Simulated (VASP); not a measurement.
**DyB2C2: magnetic orders**

Is DyB2C2 a ferromagnet or an antiferromagnet at this level? The start is a cell from a database of measured crystal structures.

Method: PBEsol, DFT+U (Dy f 6 eV), spin-polarised, from parallel moments; plane waves and PAW (Dy, B, C), in VASP 6.6.1.

## Step 1: The starting structure

Symmetry: P4/mbm, No. 127, tetragonal system. The conventional cell has a = 5.342 Å, b = 5.342 Å, c = 3.542 Å, α = 90.00°, β = 90.00°, γ = 90.00°. Nearest to Dy lie 8 C at 2.67 Å and 8 B at 2.73 Å. Nearest to B lie 3 C at 1.52 to 1.60 Å and 1 B at 2.05 Å and 4 Dy at 2.73 Å. Nearest to C lie 3 B at 1.52 to 1.60 Å and 1 C at 2.46 Å and 4 Dy at 2.67 Å. Farther neighbours are not listed.

## Step 2: Magnetic order, 10 atoms

Each run starts from other signs of the moments at the same geometry and cutoff; gentle mixing helps it keep them. Any wave vector in a name is a fraction of the reciprocal vectors of the first cell as typed.

Contents of INCAR:

```
SYSTEM = DyB2C2
PREC = Normal
ENCUT = 480
EDIFF = 1E-06
NELM = 150
ISMEAR = -1
SIGMA = 0.15
LREAL = .FALSE.
ALGO = Normal
GGA = PS
NBANDS = 46
ISPIN = 2
MAGMOM = 5 5 0 0 0 0 0 0 0 0
LDAU = .TRUE.
LDAUTYPE = 2
LDAUL = 3 -1 -1
LDAUU = 6 0 0
LDAUJ = 0 0 0
LDAUPRINT = 1
LASPH = .TRUE.
LMAXMIX = 6
AMIX = 0.2
BMIX = 1E-04
AMIX_MAG = 0.8
BMIX_MAG = 1E-04
LORBIT = 11
LWAVE = .FALSE.
LCHARG = .TRUE.
KPAR = 4
```

Contents of POSCAR:

```
DyB2C2
1.0
    5.3420000000      0.0000000000      0.0000000000
    0.0000000000      5.3420000000      0.0000000000
    0.0000000000      0.0000000000      3.5420000000
Dy B C
2 4 4
Direct
    0.0000000000      0.0000000000      0.0000000000
    0.5000000000      0.5000000000      0.0000000000
    0.3640000000      0.8640000000      0.5000000000
    0.1360000000      0.3640000000      0.5000000000
    0.6360000000      0.1360000000      0.5000000000
    0.8640000000      0.6360000000      0.5000000000
    0.1630000000      0.6630000000      0.5000000000
    0.3370000000      0.1630000000      0.5000000000
    0.8370000000      0.3370000000      0.5000000000
    0.6630000000      0.8370000000      0.5000000000
```

Contents of KPOINTS:

```
Automatic mesh
0
Gamma
6 6 10
0 0 0
```

Potentials, in the order of the species: Dy, B and C (PBE family, release 64).

Launch:

```bash
mpirun -np 4 vasp_std
```

Output:

```text
[banner, memory and clock lines left out]
running    4 mpi-ranks, on    1 nodes
 distrk:  each k-point on    1 cores,    4 groups
 distr:  one band on    1 cores,    1 groups

 POSCAR found type information on POSCAR DyB C
 POSCAR found :  3 types and      10 ions
|                                                                             |
|               ----> ADVICE to this user running VASP <----                  |
|                                                                             |
|     You enforced a specific xc type in the INCAR file but a different       |
|     [... a line on the potential file left out ...]
|     I HOPE YOU KNOW WHAT YOU ARE DOING!                                     |
|                                                                             |

 LDA part: xc-table for (Slater+PW92), standard interpolation
 POSCAR, INCAR and KPOINTS ok, starting setup
 FFT: planning ... GRIDC
 FFT: planning ... GRID_SOFT
 FFT: planning ... GRID
 WAVECAR not read
 entering main loop
       N       E                     dE             d eps       ncg     rms          rms(c)
DAV:   1     0.516136210472E+03    0.51614E+03   -0.23674E+04 17408   0.704E+03
DAV:   2     0.451813488378E+02   -0.47095E+03   -0.41952E+03 17906   0.824E+02
DAV:   3    -0.716043747919E+02   -0.11679E+03   -0.10778E+03 17354   0.251E+02
DAV:   4    -0.860296947953E+02   -0.14425E+02   -0.13873E+02 19874   0.764E+01
DAV:   5    -0.883835778819E+02   -0.23539E+01   -0.23308E+01 21560   0.294E+01    0.568E+01
DAV:   6    -0.987867739048E+02   -0.10403E+02   -0.18868E+02 16144   0.329E+02    0.374E+02
DAV:   7    -0.915837431497E+02    0.72030E+01   -0.17794E+01 19312   0.497E+01    0.283E+02
DAV:   8    -0.903018106130E+02    0.12819E+01   -0.19856E+00 20736   0.116E+01    0.262E+02
DAV:   9    -0.917486482926E+02   -0.14468E+01   -0.96827E-01 21456   0.257E+01    0.257E+02
DAV:  10    -0.931608041769E+02   -0.14122E+01   -0.21969E+01 19098   0.116E+02    0.227E+02
DAV:  11    -0.874500680039E+02    0.57107E+01   -0.44918E+00 19712   0.386E+01    0.260E+02
DAV:  12    -0.841091737531E+02    0.33409E+01   -0.93444E+00 17032   0.141E+02    0.179E+02
DAV:  13    -0.847283781689E+02   -0.61920E+00   -0.19936E+00 21322   0.134E+01    0.175E+02
DAV:  14    -0.849685468199E+02   -0.24017E+00   -0.21696E-01 20200   0.165E+01    0.147E+02
DAV:  15    -0.851311187177E+02   -0.16257E+00   -0.24103E-01 19512   0.192E+01    0.109E+02
DAV:  16    -0.858635856665E+02   -0.73247E+00   -0.65161E-01 18968   0.475E+01    0.951E+01
DAV:  17    -0.869412085876E+02   -0.10776E+01   -0.14223E+00 20202   0.454E+01    0.100E+02
DAV:  18    -0.874052445101E+02   -0.46404E+00   -0.85156E-01 21288   0.973E+00    0.110E+02
DAV:  19    -0.869637698863E+02    0.44147E+00   -0.20464E-01 20082   0.181E+01    0.103E+02
DAV:  20    -0.867728377926E+02    0.19093E+00   -0.87087E-02 21224   0.739E+00    0.106E+02
DAV:  21    -0.865128707484E+02    0.25997E+00   -0.75540E-02 20940   0.131E+01    0.104E+02
DAV:  22    -0.863209892042E+02    0.19188E+00   -0.10792E-01 20528   0.112E+01    0.948E+01
DAV:  23    -0.861008912222E+02    0.22010E+00   -0.14873E-01 20216   0.183E+01    0.718E+01
DAV:  24    -0.860855050054E+02    0.15386E-01   -0.15832E-01 21080   0.391E+00    0.677E+01
DAV:  25    -0.860742312679E+02    0.11274E-01   -0.20232E-02 21936   0.254E+00    0.637E+01
DAV:  26    -0.860589828889E+02    0.15248E-01   -0.20434E-02 20224   0.469E+00    0.504E+01
DAV:  27    -0.860556693159E+02    0.33136E-02   -0.11570E-02 21428   0.370E+00    0.440E+01
DAV:  28    -0.860520327460E+02    0.36366E-02   -0.70497E-03 20722   0.232E+00    0.386E+01
DAV:  29    -0.860425276037E+02    0.95051E-02   -0.47576E-03 20216   0.341E+00    0.396E+01
DAV:  30    -0.860450539505E+02   -0.25263E-02   -0.11294E-02 18292   0.511E+00    0.255E+01
[...]
DAV:  58    -0.860465474514E+02    0.10196E-04   -0.13797E-05 17340   0.395E-02    0.671E-01
DAV:  59    -0.860464906856E+02    0.56766E-04   -0.91708E-05 15054   0.442E-01    0.969E-01
DAV:  60    -0.860464732929E+02    0.17393E-04   -0.93849E-05 19034   0.311E-01    0.134E+00
DAV:  61    -0.860464756681E+02   -0.23752E-05   -0.80391E-05 19752   0.263E-01    0.119E+00
DAV:  62    -0.860464849167E+02   -0.92486E-05   -0.39045E-05 19488   0.174E-01    0.129E+00
DAV:  63    -0.860464893499E+02   -0.44331E-05   -0.19482E-05 16962   0.171E-01    0.106E+00
DAV:  64    -0.860464905282E+02   -0.11784E-05   -0.17563E-05 15802   0.914E-02    0.695E-01
DAV:  65    -0.860464927147E+02   -0.21865E-05   -0.44668E-06 11176   0.703E-02    0.528E-01
DAV:  66    -0.860464909327E+02    0.17820E-05   -0.61079E-06 13114   0.120E-01    0.512E-01
DAV:  67    -0.860464896565E+02    0.12761E-05   -0.64353E-06 13300   0.906E-02    0.465E-01
DAV:  68    -0.860464886037E+02    0.10528E-05   -0.47204E-06 12264   0.997E-02    0.298E-01
DAV:  69    -0.860464878304E+02    0.77337E-06   -0.59076E-06 14222   0.482E-02
   1 F= -.86046488E+02 E0= -.85976032E+02  d E =-.140912E+00  mag=    10.0804
```

The job ended after 6.5 min (4 MPI ranks of AMD EPYC 7R43, shared host; peak memory 1.7 GiB).

Lines that name or quote the potential files are left out of all logs, and their timing lines are given in words.

(Continued in part 2 of 3.)

[Lines on the potential files, build, host, timing and source positions are cut from VASP's logs without a mark.]

[Logs are printed without paths, hosts, clocks, repeated set-up lines and the standing remarks that a program may print on its own settings, such as how far it seeks lower states.]

[Hosts, paths, dates, database ids (printed as entryN), source tags and the programs' standing remarks are cut or masked in the printed files.]

[Runs that stopped without an error message from VASP are left out.]

[In band tables of VASP the shares of atoms and orbitals are scaled to a sum of 1 inside the atoms' spheres.]
